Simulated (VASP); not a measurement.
# BiBP2 (CuAu-ordered zincblende type (invented)) (P-4m2) in VASP: a series of runs, part 2 of 2

VASP 6.6.1.

## 3. Relaxation of cell and atoms, LDA

This run uses another cell than the first one, of 17.77 Å³/atom, 0.965 times its volume.

File INCAR:

```
SYSTEM = BiBP2
  PREC = Accurate
  ENCUT = 600
  EDIFF = 1E-7
  ISMEAR = 0
  SIGMA = 0.1
  LREAL = .FALSE.
  LASPH = .TRUE.
  NELM = 60
  ALGO = Normal
  ISIF = 3
  LWAVE = .FALSE.
  LCHARG = .FALSE.
  GGA = CA
  IBRION = 2
  NSW = 100
  EDIFFG = -0.05
```

File KPOINTS:

```
regular mesh
0
G
  6 6 4
  0 0 0
```

File POSCAR:

```
BiBP2
1.0
    3.6905600000      0.0000000000      0.0000000000
    0.0000000000      3.6905600000      0.0000000000
    0.0000000000      0.0000000000      5.2192500000
B Bi P
1 1 2
Direct
    0.0000000000      0.0000000000      0.0000000000
    0.5000000000      0.5000000000      0.5000000000
    0.0000000000      0.5000000000      0.2500000000
    0.5000000000      0.0000000000      0.7500000000
```

Potentials or basis: VASP PAW LDA potentials, release 64 (B, Bi_d, P).

Started as:

```sh
$ cat potpaw_LDA.64/B/POTCAR potpaw_LDA.64/Bi_d/POTCAR potpaw_LDA.64/P/POTCAR > POTCAR
$ mpirun -np 1 vasp_std > vasp.out
```

OUTCAR:

```text
SYSTEM = BiBP2
   PREC = Accurate
   ENCUT = 600
   EDIFF = 1E-7
   ISMEAR = 0
   LREAL = .FALSE.
   LASPH = .TRUE.
   NELM = 60
   ISIF = 3
   GGA = CA
   IBRION = 2
   NSW = 100
   EDIFFG = -0.05

 ion  position               nearest neighbor table
   1  0.000  0.000  0.000-   3 2.26   4 2.26   3 2.26   4 2.26
   2  0.500  0.500  0.500-   3 2.26   4 2.26   4 2.26   3 2.26
   3  0.000  0.500  0.250-   1 2.26   2 2.26   1 2.26   2 2.26
   4  0.500  0.000  0.750-   1 2.26   2 2.26   2 2.26   1 2.26

  LATTYP: Found a simple tetragonal cell.
 ALAT       =     3.6905600000
 C/A-ratio  =     1.4142162707

  Lattice vectors:

 A1 = (   3.6905600000,   0.0000000000,   0.0000000000)
 A2 = (   0.0000000000,   3.6905600000,   0.0000000000)
 A3 = (   0.0000000000,   0.0000000000,   5.2192500000)

Analysis of symmetry for initial positions (statically):
=====================================================================
 Subroutine PRICEL returns:
 Original cell was already a primitive cell.

 Routine SETGRP: Setting up the symmetry group for a
 simple tetragonal supercell.

 Subroutine GETGRP returns: Found  8 space group operations
 (whereof  8 operations were pure point group operations)
[... 162 lines left out ...]
 number of electron      27.9999996 magnetization

 Free energy of the ion-electron system (eV)
  ---------------------------------------------------
  ext. energy  EPLUGINS =         0.00000000
  ---------------------------------------------------
  free energy    TOTEN  =       -17.00901651 eV

  energy without entropy =      -16.98482310  energy(sigma->0) =      -16.99691981

------------------------ aborting loop because EDIFF is reached ----------------------------------------

  FORCE on cell =-STRESS in cart. coord.  units (eV):
  Direction    XX          YY          ZZ          XY          YZ          ZX
  --------------------------------------------------------------------------------------
  -------------------------------------------------------------------------------------
  Total       12.8053091     12.8053091     11.6109617      0.0000000      0.0000000     -0.0000000
  in kB      288.6077634    288.6077634    261.6894020      0.0000000      0.0000000     -0.0000000
  external PRESSURE =     279.6349762 kB  Pullay stress =       0.0000000 kB
[... 1122 lines left out ...]
     17       8.0869      0.00000
     18       9.4516      0.00000

 [... further k-points ...]

[... ionic steps 4 to 28 ...]

--------------------------------------- Ionic step       29  -------------------------------------------

 number of electron      27.9999995 magnetization

------------------------ aborting loop because EDIFF is reached ----------------------------------------
[... 71 lines left out ...]
--------------------------------------- Ionic step       31  -------------------------------------------

 number of electron      27.9999998 magnetization

 Free energy of the ion-electron system (eV)
  ---------------------------------------------------
  ext. energy  EPLUGINS =         0.00000000
  ---------------------------------------------------
  free energy    TOTEN  =       -23.48800652 eV

  energy without entropy =      -23.48194911  energy(sigma->0) =      -23.48497781

 E-fermi :   7.0992     XC(G=0): -10.5752

 val. band max:        7.0800566500   @ k =   0.5000   0.3333   0.0000
 cond. band min:       7.1832999725   @ k =   0.1667   0.1667   0.2500
 fundamental gap:      0.1032433225
 Fermi energy:         7.0991796003
[... 535 lines left out ...]
  FREE ENERGIE OF THE ION-ELECTRON SYSTEM (eV)
  ---------------------------------------------------
  free  energy   TOTEN  =       -23.4880065166 eV

  energy  without entropy=      -23.4819491132  energy(sigma->0) =      -23.48497781

 reached required accuracy - stopping structural energy minimisation
```

OSZICAR:

```text
N       E                     dE             d eps       ncg     rms          rms(c)
DAV:   1     0.238303742300E+03    0.23830E+03   -0.15373E+04  1080   0.182E+03
DAV:   2     0.619475554685E+01   -0.23211E+03   -0.22691E+03  1116   0.413E+02
DAV:   3    -0.168328402717E+02   -0.23028E+02   -0.22274E+02  1406   0.126E+02
[... 318 lines left out ...]
DAV:   2    -0.234901469412E+02    0.10349E-01   -0.21884E-02  1414   0.213E+00    0.248E-01
DAV:   3    -0.234880026178E+02    0.21443E-02   -0.90628E-03  1430   0.124E+00    0.440E-02
DAV:   4    -0.234880081334E+02   -0.55155E-05   -0.23637E-04  1096   0.144E-01    0.211E-02
DAV:   5    -0.234880063074E+02    0.18259E-05   -0.28563E-05  1424   0.458E-02    0.122E-02
DAV:   6    -0.234880065593E+02   -0.25184E-06   -0.53362E-06  1218   0.176E-02    0.249E-03
DAV:   7    -0.234880065166E+02    0.42684E-07   -0.58766E-07  1244   0.842E-03
  31 F= -.23488007E+02 E0= -.23484978E+02  d E =-.163040E-02
```

Run time: 6 min. Hardware: 1 thread of Intel Xeon 6975P-C (Granite Rapids), shared host; peak memory 0.2 GiB.

What came out:

| Item | Value |
| --- | --- |
| Free energy | -23.4880 eV |
| Relaxed volume | 18.46 Å³/atom |
| Relaxed cell | a = 3.118 Å, b = 3.118 Å, c = 7.594 Å, α = 90.00°, β = 90.00°, γ = 90.00° |
| Space group after relaxing (to 0.05 Å) | P-4m2 (No. 115) |
| Energy gained by relaxing | 1619.7 meV/atom |
| Ionic steps | 31 |
| Pressure after relaxing | -0.1 GPa |
| Largest force after relaxing | 0.011 eV/Å |
| Band gap on the k mesh | zero (band 14 reaches 9.17 eV, above the bottom of band 15 at 5.47 eV) |

Forces in eV/Å, atoms in the order of the input:
```
B    0.000  0.000  0.000
Bi   0.000  0.000  0.000
P    0.000  0.000  0.011
P    0.000  0.000 -0.011
```

Step by step:
```tsv
step	energy change (eV)	largest force (eV/Å)	pressure (GPa)	volume (Å³)
1	0.0000	8.2592	27.96	71.09
2	-3.1676	0.3464	-12.90	108.01
3	-3.7616	2.0194	-7.70	95.03
4	-3.7651	2.1852	-7.08	94.04
5	-4.7392	1.2160	-5.65	85.52
6	-5.1762	0.1928	-1.54	78.21
7	-5.1857	0.5084	-0.44	76.91
8	-5.1857	0.4279	-0.73	77.23
9	-5.3084	0.4795	0.61	75.77
10	-5.6815	0.3172	5.53	70.89
11	-4.9735	2.7872	26.91	59.31
12	-5.9289	1.6005	11.04	66.43
13	-5.9485	1.6506	10.84	66.42
14	-5.9753	1.8257	10.34	66.36
15	-6.0044	1.7771	9.70	66.67
16	-6.0831	1.6338	7.86	67.60
17	-6.2043	1.3604	4.50	69.48
18	-6.3164	0.8765	-1.00	73.35
19	-6.3199	0.7948	-1.90	74.10
20	-6.3382	0.6683	-1.53	73.88
21	-6.3789	0.2629	-0.29	73.20
22	-6.3869	0.6258	2.62	71.84
23	-6.3965	0.2278	1.25	72.45
24	-6.4186	0.2677	0.96	72.73
25	-6.4439	0.3351	0.64	73.22
26	-6.4682	0.4413	0.39	74.10
27	-6.4681	0.4095	0.43	73.90
28	-6.4690	0.4261	0.41	74.01
29	-6.4773	0.0671	-0.62	74.39
30	-6.4774	0.0476	-0.67	74.41
31	-6.4790	0.0115	-0.06	73.83
```

Final structure:
```xyz
4
Lattice="3.1179 0.0000 0.0000 0.0000 3.1179 0.0000 0.0000 0.0000 7.5942" Properties=species:S:1:pos:R:3 pbc="T T T"
B     0.0000    0.0000    0.0000
Bi    1.5590    1.5590    3.7971
P     0.0000    1.5590    1.1216
P     1.5590    0.0000    6.4725
```

Levels at points of the mesh, in eV from the Fermi level:
```csv
k point,band 12,band 13,band 14,band 15,band 16,band 17
"(0.00, 0.00, 0.00)",-2.67,2.07,2.07,2.69,3.27,3.94
"(0.50, 0.00, 0.00)",-1.56,-0.82,-0.81,0.87,2.24,3.27
"(0.50, 0.50, 0.00)",-3.78,-3.78,-2.61,-1.63,-1.63,2.16
"(0.00, 0.00, 0.50)",-0.20,1.31,1.79,1.79,2.80,3.32
"(0.50, 0.00, 0.50)",-3.25,-1.87,-1.56,2.26,3.22,4.71
"(0.50, 0.50, 0.50)",-3.98,-3.98,-1.21,-1.15,-1.15,1.28
```

Caveat: spin-orbit coupling is left out, which moves the levels of the heavy elements; the relaxation stopped at a loose force limit of 0.05 eV/Å, so its end isn't a converged minimum.
